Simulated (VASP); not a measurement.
VASP runs on YGe (atoms displaced from the space group 63 structure) share one base input (PBEsol GGA, plane waves, VASP's PBE PAW potentials (set 64)) and change the settings named in each case.

### INCAR
```
SYSTEM = YGe
PREC = Accurate
ENCUT = 300
EDIFF = 1E-6
NELM = 100
ALGO = Normal
LREAL = .FALSE.
LASPH = .TRUE.
ISMEAR = -1
SIGMA = 0.136
GGA = PS
LMAXMIX = 4
LWAVE = .FALSE.
LCHARG = .FALSE.
ISIF = 2
```

**KPOINTS**
```
kpoints
0
gamma
 4 4 4
0 0 0
```

File POSCAR:
```
YGe
1
    2.1412800000    -5.3622000000     0.0000000000
    2.1412800000     5.3622000000     0.0000000000
    0.0000000000     0.0000000000     3.9546000000
Y Ge
2 2
Direct
  0.1432840000   0.8714510000   0.2486220000
  0.8660000000   0.1446020000   0.7433660000
  0.4177620000   0.5850120000   0.2709150000
  0.5729550000   0.3989360000   0.7370970000
```

POTCAR, in this order: Y_sv Ge_d (PBE.64 set). Program: vasp_std.

Task: The input is changed, and against the base run the energy per atom (σ→0) increases by 0.006 eV/atom; the pressure drops by 0.61 GPa; the largest force rises by 0.360 eV/Å. What was changed between the two runs?
A) GGA_COMPAT = .FALSE., LNONCOLLINEAR = .TRUE., LSORBIT = .TRUE., MAGMOM = 0.0 0.0 0.0 0.0 0.0 0.0 0.0 0.0 0.0 0.0 0.0 0.0, program vasp_ncl
B) GGA removed, POTCAR Y_sv Ge_d (LDA.64 set)
C) KPOINTS 2×2×2 Γ-centred mesh

Result: C, KPOINTS 2×2×2 Γ-centred mesh

At this cut-off the stress carries a Pulay error, which pulls relaxed volumes low.

The structure comes from a computed database's YGe entry; how it stands against other phases isn't given here. The cell was not relaxed at this level, atoms are displaced from their ideal sites.
